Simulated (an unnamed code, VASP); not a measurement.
# Cross-check of GeCl2 between VASP and the unnamed code

Aim: how closely do two programs agree when they are given the same cell, functional and k mesh? The cell is taken from a series of runs on this material, whose earlier steps may have relaxed, scaled, displaced or heated it; both programs get it as it stands.

Main program and level: unnamed code; plane waves, with VASP 6.6.1 beside it; LDA.

## 1. The starting structure

The cell holds 3 atoms: 1 Ge and 2 Cl. Its edges and angles: a = 3.790 Å, b = 3.790 Å, c = 29.200 Å, α = 90.0°, β = 90.0°, γ = 120.0°. Vacuum lies along c.

Structure file:

```xyz
3
Lattice="3.7905 0.0000 0.0000 -1.8952 3.2826 0.0000 0.0000 0.0000 29.2000" Properties=species:S:1:pos:R:3
Ge    0.0000    0.0000   10.0000
Cl    0.0000    2.1884   11.4675
Cl    1.8952    1.0942    8.5325
```

## 2. VASP: zone-centre phonons, LDA

Second derivatives magnify differences that forces hide, and they need a tight electronic threshold.

Lines of VASP's logs that name or quote its potential files are left out.

Contents of INCAR:

```
SYSTEM = GeCl2
PREC = Accurate
ENCUT = 500
EDIFF = 1E-08
NELM = 120
ISMEAR = 0
SIGMA = 0.01
LREAL = .FALSE.
ALGO = Normal
GGA = PW92
NBANDS = 20
LORBIT = 11
LWAVE = .FALSE.
LCHARG = .FALSE.
ISIF = 2
IBRION = 8
LASPH = .TRUE.
GGA_COMPAT = .FALSE.
EFERMI = MIDGAP
NELMDL = -8
KPAR = 2
```

Contents of POSCAR:

```
GeCl2
1.0
    3.7904598790      0.0000000000      0.0000000000
   -1.8952299395      3.2826345472      0.0000000000
    0.0000000000      0.0000000000     29.2000000000
Ge Cl
1 2
Direct
    0.0000000000      0.0000000000      0.3424657534
    0.3333333333      0.6666666667      0.3927215436
    0.6666666667      0.3333333333      0.2922099632
```

Contents of KPOINTS:

```
Automatic mesh
0
Gamma
9 9 1
0 0 0
```

The projector-augmented-wave data sets are Ge_d and Cl (LDA family, release 64).

The run is started by

```
$ mpirun -np 2 vasp_std
```

Numbers of over 12 decimals in the logs are rounded to 6 here.

Log:

```text
[banner, memory and clock lines left out]
running    2 mpi-ranks, on    1 nodes
 distrk:  each k-point on    1 cores,    2 groups
 distr:  one band on    1 cores,    1 groups

 POSCAR found type information on POSCAR GeCl
 POSCAR found :  2 types and       3 ions
|                                                                             |
|               ----> ADVICE to this user running VASP <----                  |
|                                                                             |
|     You enforced a specific xc type in the INCAR file but a different       |
|     [... a line on the potential file left out ...]
|     I HOPE YOU KNOW WHAT YOU ARE DOING!                                     |
|                                                                             |

 LDA part: xc-table for (Slater(with rela. corr.)+PW92), standard interpolation
 POSCAR, INCAR and KPOINTS ok, starting setup
 FFT: planning ... GRIDC
 FFT: planning ... GRID_SOFT
 FFT: planning ... GRID
 WAVECAR not read
 entering main loop
       N       E                     dE             d eps       ncg     rms          rms(c)
DAV:   1     0.220768138019E+03    0.22077E+03   -0.11528E+04   552   0.120E+03
DAV:   2     0.253711614782E+02   -0.19540E+03   -0.18894E+03   656   0.242E+02
DAV:   3    -0.105295727170E+02   -0.35901E+02   -0.35714E+02   604   0.118E+02
DAV:   4    -0.121006221222E+02   -0.15710E+01   -0.15607E+01   616   0.329E+01
DAV:   5    -0.121555584707E+02   -0.54936E-01   -0.54931E-01   696   0.619E+00
DAV:   6    -0.121562458693E+02   -0.68740E-03   -0.68738E-03   720   0.598E-01
DAV:   7    -0.121562732538E+02   -0.27384E-04   -0.27384E-04   724   0.102E-01
DAV:   8    -0.121562748483E+02   -0.15945E-05   -0.15943E-05   732   0.210E-02    0.625E+00
DAV:   9    -0.118510439914E+02    0.30523E+00   -0.90643E-01   672   0.612E+00    0.388E+00
DAV:  10    -0.118430602749E+02    0.79837E-02   -0.18427E-01   588   0.221E+00    0.101E+00
DAV:  11    -0.118395386839E+02    0.35216E-02   -0.32618E-02   640   0.142E+00    0.139E-01
DAV:  12    -0.118394445383E+02    0.94146E-04   -0.19140E-03   564   0.320E-01    0.769E-02
DAV:  13    -0.118395083430E+02   -0.63805E-04   -0.17558E-04   668   0.779E-02    0.333E-02
DAV:  14    -0.118395858013E+02   -0.77458E-04   -0.11300E-05   556   0.228E-02    0.108E-02
[...]
DAV:  21    -0.118397673883E+02   -0.81977E-06   -0.35739E-08   504   0.763E-04    0.317E-04
DAV:  22    -0.118397677596E+02   -0.37130E-06   -0.18936E-08   480   0.550E-04    0.184E-04
DAV:  23    -0.118397678308E+02   -0.71156E-07   -0.44863E-09   532   0.341E-04    0.127E-04
DAV:  24    -0.118397678864E+02   -0.55595E-07   -0.35903E-10   400   0.172E-04    0.670E-05
DAV:  25    -0.118397679438E+02   -0.57483E-07   -0.70354E-10   468   0.166E-04    0.895E-05
DAV:  26    -0.118397679671E+02   -0.23271E-07    0.48737E-10   368   0.622E-05    0.157E-05
DAV:  27    -0.118397679940E+02   -0.26869E-07    0.37207E-10   364   0.895E-05    0.492E-05
DAV:  28    -0.118397680010E+02   -0.69808E-08    0.53298E-10   328   0.542E-05
   1 F= -.11839768E+02 E0= -.11839768E+02  d E =0.000000E+00
 Linear response reoptimize wavefunctions to high precision
DAV:   1    -0.118397680057E+02   -0.47226E-08    0.53032E-10   396   0.328E-05
DAV:   2    -0.118397680056E+02    0.63665E-10    0.55561E-10   344   0.178E-05
 Linear response DOF=           4
 Linear response progress:
  Degree of freedom:   1/  4
       N       E                     dE             d eps       ncg     rms          rms(c)
RMM:   1    -0.189480031643E+00   -0.18948E+00    0.34400E+00  1152   0.357E+01
RMM:   2    -0.194405261162E+00   -0.49252E-02   -0.10302E-02  1901   0.724E-01    0.893E-02
RMM:   3    -0.194244198449E+00    0.16106E-03   -0.84578E-04  1973   0.238E-01    0.493E-02
RMM:   4    -0.193975871309E+00    0.26833E-03   -0.17205E-04  2084   0.115E-01    0.104E-02
RMM:   5    -0.193981584596E+00   -0.57133E-05   -0.25707E-05  2217   0.427E-02    0.321E-03
RMM:   6    -0.193994500592E+00   -0.12916E-04   -0.45835E-06  2181   0.173E-02    0.601E-04
RMM:   7    -0.193997548903E+00   -0.30483E-05   -0.10820E-06  2263   0.799E-03    0.400E-04
RMM:   8    -0.193998609928E+00   -0.10610E-05   -0.68548E-08  2218   0.391E-03    0.129E-04
RMM:   9    -0.193999140596E+00   -0.53067E-06    0.10229E-06  2251   0.206E-03    0.937E-05
RMM:  10    -0.193999551079E+00   -0.41048E-06    0.66972E-07  2302   0.110E-03    0.671E-05
RMM:  11    -0.193999962145E+00   -0.41107E-06    0.55375E-07  2305   0.635E-04    0.295E-05
RMM:  12    -0.194000148823E+00   -0.18668E-06    0.34360E-07  2303   0.373E-04    0.108E-05
RMM:  13    -0.194000217215E+00   -0.68391E-07    0.23824E-07  2345   0.244E-04    0.740E-06
RMM:  14    -0.194000247497E+00   -0.30283E-07    0.14837E-07  2345   0.164E-04    0.720E-06
RMM:  15    -0.194000234769E+00    0.12728E-07    0.10598E-07  2124   0.114E-04    0.132E-05
RMM:  16    -0.194000267091E+00   -0.32322E-07    0.66990E-08  2188   0.830E-05    0.106E-05
RMM:  17    -0.194000270621E+00   -0.35306E-08    0.48570E-08  2142   0.605E-05    0.115E-05
 first order change of Fermi-energy  -0.65447E-06
 force on displaced ion       1 direction 1 :  -0.590   0.000   0.000
 Linear response progress:
  Degree of freedom:   2/  4
       N       E                     dE             d eps       ncg     rms          rms(c)
RMM:   1    -0.210824847615E+00   -0.21082E+00    0.37025E+00   577   0.383E+01
RMM:   2    -0.215215396261E+00   -0.43905E-02   -0.11337E-02   909   0.728E-01    0.173E-01
RMM:   3    -0.214321525096E+00    0.89387E-03   -0.15604E-03   989   0.270E-01    0.143E-01
RMM:   4    -0.214211927451E+00    0.10960E-03   -0.23139E-04   984   0.109E-01    0.855E-02
RMM:   5    -0.214143604428E+00    0.68323E-04   -0.13478E-04   985   0.654E-02    0.171E-02
RMM:   6    -0.214184948105E+00   -0.41344E-04   -0.64670E-06  1042   0.195E-02    0.425E-03
RMM:   7    -0.214195519721E+00   -0.10572E-04   -0.17469E-06  1012   0.669E-03    0.116E-03
RMM:   8    -0.214195345720E+00    0.17400E-06   -0.74793E-07   992   0.354E-03    0.506E-04
RMM:   9    -0.214198423387E+00   -0.30777E-05   -0.54325E-07   988   0.213E-03    0.285E-04
RMM:  10    -0.214199082461E+00   -0.65907E-06   -0.32171E-07  1005   0.113E-03    0.175E-04
RMM:  11    -0.214198852730E+00    0.22973E-06   -0.49232E-07  1006   0.518E-04    0.611E-05
RMM:  12    -0.214198575846E+00    0.27688E-06   -0.13376E-07  1015   0.313E-04    0.371E-05
RMM:  13    -0.214198610752E+00   -0.34906E-07   -0.75537E-08  1015   0.276E-04    0.199E-05
RMM:  14    -0.214198624941E+00   -0.14189E-07    0.73559E-08  1030   0.149E-04    0.164E-05
RMM:  15    -0.214198675878E+00   -0.50937E-07    0.33834E-10  1013   0.815E-05    0.910E-06
RMM:  16    -0.214198640735E+00    0.35143E-07    0.47970E-08   984   0.932E-05    0.113E-05
RMM:  17    -0.214198663740E+00   -0.23006E-07    0.38458E-08  1032   0.351E-05    0.366E-06
RMM:  18    -0.214198674868E+00   -0.11128E-07   -0.20391E-09   995   0.268E-05    0.352E-06
RMM:  19    -0.214198669734E+00    0.51344E-08    0.20420E-09  1012   0.179E-05    0.128E-06
 first order change of Fermi-energy  -0.76019E-03
 force on displaced ion       1 direction 3 :  -0.000  -0.000  -9.333
 Linear response progress:
  Degree of freedom:   3/  4
       N       E                     dE             d eps       ncg     rms          rms(c)
RMM:   1    -0.183264915703E+00   -0.18326E+00    0.18624E-02  3780   0.224E+00
RMM:   2    -0.182489113833E+00    0.77580E-03   -0.99284E-03  3054   0.567E-01    0.875E-02
RMM:   3    -0.182900077809E+00   -0.41096E-03   -0.39226E-04  3142   0.128E-01    0.367E-02
RMM:   4    -0.183154522275E+00   -0.25444E-03   -0.34543E-05  3285   0.348E-02    0.104E-02
RMM:   5    -0.183231394960E+00   -0.76873E-04   -0.50819E-06  3409   0.116E-02    0.403E-03
RMM:   6    -0.183204687596E+00    0.26707E-04   -0.68171E-07  3354   0.456E-03    0.116E-03
RMM:   7    -0.183215992791E+00   -0.11305E-04   -0.18930E-07  3307   0.155E-03    0.713E-04
RMM:   8    -0.183217522227E+00   -0.15294E-05   -0.18418E-07  3558   0.500E-04    0.109E-04
RMM:   9    -0.183216835242E+00    0.68699E-06    0.48376E-07  3463   0.143E-04    0.407E-05
RMM:  10    -0.183216295382E+00    0.53986E-06   -0.19381E-07  3430   0.895E-05    0.134E-05
RMM:  11    -0.183216275089E+00    0.20293E-07   -0.32943E-07  3694   0.468E-05    0.764E-06
RMM:  12    -0.183216344950E+00   -0.69861E-07   -0.94488E-08  3419   0.358E-05    0.184E-06
RMM:  13    -0.183216360320E+00   -0.15370E-07   -0.18945E-08  3089   0.315E-05    0.629E-07
RMM:  14    -0.183216359448E+00    0.87184E-09    0.34561E-10  2490   0.303E-05    0.418E-07
 first order change of Fermi-energy   0.33075E-04
 force on displaced ion       2 direction 1 :  -1.952  -0.000   0.001
 Linear response progress:
  Degree of freedom:   4/  4
       N       E                     dE             d eps       ncg     rms          rms(c)
RMM:   1    -0.231808292121E+00   -0.23181E+00    0.71484E-03  1102   0.227E+00
RMM:   2    -0.230344947047E+00    0.14633E-02   -0.10774E-02   918   0.569E-01    0.154E-01
RMM:   3    -0.230385006563E+00   -0.40060E-04   -0.55355E-04   890   0.151E-01    0.827E-02
RMM:   4    -0.230426775702E+00   -0.41769E-04   -0.65108E-05   992   0.438E-02    0.332E-02
RMM:   5    -0.230435857475E+00   -0.90818E-05   -0.15378E-05   943   0.202E-02    0.102E-02
RMM:   6    -0.230389129347E+00    0.46728E-04   -0.15742E-06   981   0.794E-03    0.365E-03
RMM:   7    -0.230374472766E+00    0.14657E-04   -0.13358E-07   945   0.281E-03    0.827E-04
RMM:   8    -0.230374946442E+00   -0.47368E-06   -0.17031E-07  1024   0.162E-03    0.462E-04
RMM:   9    -0.230371285504E+00    0.36609E-05   -0.93290E-08   940   0.104E-03    0.250E-04
RMM:  10    -0.230366194812E+00    0.50907E-05    0.19304E-08   991   0.848E-04    0.104E-04
RMM:  11    -0.230365307570E+00    0.88724E-06    0.59272E-08  1026   0.445E-04    0.632E-05
RMM:  12    -0.230365087863E+00    0.21971E-06   -0.22494E-07  1029   0.321E-04    0.320E-05
RMM:  13    -0.230364788118E+00    0.29975E-06   -0.40403E-08  1048   0.202E-04    0.236E-05
RMM:  14    -0.230364804823E+00   -0.16705E-07   -0.11449E-07  1035   0.134E-04    0.112E-05
RMM:  15    -0.230364744519E+00    0.60304E-07    0.99774E-08  1031   0.114E-04    0.699E-06
RMM:  16    -0.230364701399E+00    0.43119E-07   -0.97084E-08  1029   0.761E-05    0.364E-06
RMM:  17    -0.230364681177E+00    0.20223E-07    0.12093E-07  1023   0.651E-05    0.166E-06
RMM:  18    -0.230364671724E+00    0.94524E-08   -0.55221E-08  1008   0.431E-05    0.128E-06
 first order change of Fermi-energy  -0.89355E+00
 force on displaced ion       2 direction 3 :   0.000  -0.000  -5.019
 Linear response finished
```

OUTCAR, selected parts (step 2):

```text
ion  position               nearest neighbor table
   1  0.000  0.000  0.342-   2 2.63   3 2.63   2 2.63   3 2.63   3 2.63   2 2.63
   2  0.333  0.667  0.393-   1 2.63   1 2.63   1 2.63
   3  0.667  0.333  0.292-   1 2.63   1 2.63   1 2.63

  LATTYP: Found a hexagonal cell.
 ALAT       =     3.7904598790
 C/A-ratio  =     7.7035507385

 Subroutine GETGRP returns: Found 12 space group operations
 (whereof  6 operations were pure point group operations)

The static configuration has the point symmetry C_3v.
 The point group associated with its full space group is D_3d.

 Found     12 irreducible k-points:

   k-points           NKPTS =     12   k-points in BZ     NKDIM =     12   number of bands    NBANDS=     20

   dimension x,y,z NGX =    28 NGY =   28 NGZ =  216
   dimension x,y,z NGXF=    56 NGYF=   56 NGZF=  432

   ENCUT  =  500.0 eV  36.75 Ry    6.06 a.u.   6.91  6.91 53.24*2*pi/ulx,y,z

   NELECT =      28.0000    total number of electrons

 k-points in reciprocal lattice and weights: Automatic mesh
   0.00000000  0.00000000  0.00000000       0.012
   0.11111111  0.00000000  0.00000000       0.074
   0.22222222  0.00000000  0.00000000       0.074
   0.33333333  0.00000000  0.00000000       0.074
   0.44444444  0.00000000  0.00000000       0.074
   0.11111111  0.11111111  0.00000000       0.074
   0.22222222  0.11111111  0.00000000       0.148
   0.33333333  0.11111111  0.00000000       0.148
   0.44444444  0.11111111  0.00000000       0.074
   0.22222222  0.22222222  0.00000000       0.074
   0.33333333  0.22222222  0.00000000       0.148
   0.33333333  0.33333333  0.00000000       0.025

 average (electrostatic) potential at core
       1 -84.5037       2-103.8456       3-103.8456

  Total       -0.0133809     -0.0133809     -0.0149990      0.0000000      0.0000000     -0.0000000
  in kB       -0.0590065     -0.0590065     -0.0661416      0.0000000      0.0000000     -0.0000000
  external PRESSURE =      -0.0613849 kB  Pullay stress =       0.0000000 kB

  energy-cutoff  :      500.00
  volume of cell :      363.33
      direct lattice vectors                 reciprocal lattice vectors
     3.790459879  0.000000000  0.000000000     0.263820231  0.152316681  0.000000000
    -1.895229940  3.282634547  0.000000000     0.000000000  0.304633363  0.000000000
     0.000000000  0.000000000 29.200000000     0.000000000  0.000000000  0.034246575

 POSITION                                       TOTAL-FORCE (eV/Angst)
 -----------------------------------------------------------------------------------
      0.00000      0.00000     10.00000         0.000000      0.000000     -0.000000
     -0.00000      2.18842     11.46747        -0.000000     -0.000000      0.008980
      1.89523      1.09421      8.53253         0.000000      0.000000     -0.008980
 -----------------------------------------------------------------------------------
    total drift:                                0.000000      0.000000      0.000085

 Eigenvectors and eigenvalues of the dynamical matrix
 ----------------------------------------------------

   1 f  =    7.996278 THz    50.242098 2PiTHz  266.727131 cm-1    33.069935 meV
             X         Y         Z           dx          dy          dz
      0.000000  0.000000 10.000000     0.000000   -0.000000   -0.700943
     -0.000000  2.188423 11.467469     0.000000   -0.000000    0.504321
      1.895230  1.094212  8.532531    -0.000000    0.000000    0.504321

   2 f  =    6.056039 THz    38.051214 2PiTHz  202.007710 cm-1    25.045753 meV
             X         Y         Z           dx          dy          dz
      0.000000  0.000000 10.000000     0.000000   -0.000000    0.000000
     -0.000000  2.188423 11.467469     0.000000   -0.000000    0.707107
      1.895230  1.094212  8.532531    -0.000000    0.000000   -0.707107

   3 f  =    4.944571 THz    31.067655 2PiTHz  164.933132 cm-1    20.449093 meV
             X         Y         Z           dx          dy          dz
      0.000000  0.000000 10.000000     0.000000    0.000000    0.000000
     -0.000000  2.188423 11.467469     0.707107   -0.000001   -0.000000
      1.895230  1.094212  8.532531    -0.707107    0.000001    0.000000

   4 f  =    4.944571 THz    31.067655 2PiTHz  164.933132 cm-1    20.449093 meV
             X         Y         Z           dx          dy          dz
      0.000000  0.000000 10.000000    -0.000000   -0.000000   -0.000000
     -0.000000  2.188423 11.467469    -0.000001   -0.707107   -0.000000
      1.895230  1.094212  8.532531     0.000001    0.707107    0.000000

   5 f  =    2.110546 THz    13.260952 2PiTHz   70.400237 cm-1     8.728513 meV
             X         Y         Z           dx          dy          dz
      0.000000  0.000000 10.000000     0.668634    0.000008    0.000000
     -0.000000  2.188423 11.467469    -0.525799   -0.000006    0.000000
      1.895230  1.094212  8.532531    -0.525799   -0.000006    0.000000

   6 f  =    2.110546 THz    13.260952 2PiTHz   70.400237 cm-1     8.728513 meV
             X         Y         Z           dx          dy          dz
      0.000000  0.000000 10.000000    -0.000008    0.668634    0.000000
     -0.000000  2.188423 11.467469     0.000006   -0.525799    0.000000
      1.895230  1.094212  8.532531     0.000006   -0.525799    0.000000

   7 f/i=    0.021932 THz     0.137801 2PiTHz    0.731563 cm-1     0.090702 meV
             X         Y         Z           dx          dy          dz
      0.000000  0.000000 10.000000     0.000000    0.000000   -0.713217
     -0.000000  2.188423 11.467469     0.000000    0.000000   -0.495641
      1.895230  1.094212  8.532531     0.000000    0.000000   -0.495641

   8 f/i=    0.099461 THz     0.624932 2PiTHz    3.317663 cm-1     0.411338 meV
             X         Y         Z           dx          dy          dz
      0.000000  0.000000 10.000000    -0.000902    0.743591    0.000000
     -0.000000  2.188423 11.467469    -0.000573    0.472795    0.000000
      1.895230  1.094212  8.532531    -0.000573    0.472795    0.000000

   9 f/i=    0.099461 THz     0.624932 2PiTHz    3.317663 cm-1     0.411338 meV
             X         Y         Z           dx          dy          dz
      0.000000  0.000000 10.000000     0.743591    0.000902    0.000000
     -0.000000  2.188423 11.467469     0.472795    0.000573    0.000000
      1.895230  1.094212  8.532531     0.472795    0.000573    0.000000

 ELASTIC MODULI CONTR FROM IONIC RELAXATION (kBar)
 Direction    XX          YY          ZZ          XY          YZ          ZX
 --------------------------------------------------------------------------------
 XX         -72.7744    -37.8569    -73.8849     -0.0000     35.3928      0.0000
 YY         -37.8569    -72.7744    -73.8849      0.0000    -35.3928     -0.0000
 ZZ         -73.8849    -73.8849    -98.6877      0.0000      0.0000     -0.0000
 XY          -0.0000      0.0000      0.0000    -17.4587      0.0000     32.2034
 YZ          35.3928    -35.3928      0.0000      0.0000    -71.7490     -0.0000
 ZX           0.0000     -0.0000     -0.0000     32.2034     -0.0000    -59.4006
 --------------------------------------------------------------------------------
```

[end of part 1 of 2]

[Lines on the potential files, build, host, timing and source positions are cut from VASP's logs without a mark.]

[Logs are printed without paths, hosts, clocks, repeated set-up lines and the standing remarks that a program may print on its own settings, such as how far it seeks lower states.]

[Hosts, paths, dates, database ids (printed as entryN), source tags and the programs' standing remarks are cut or masked in the printed files.]

[VASP runs that did not converge can be left out without a line of their own.]
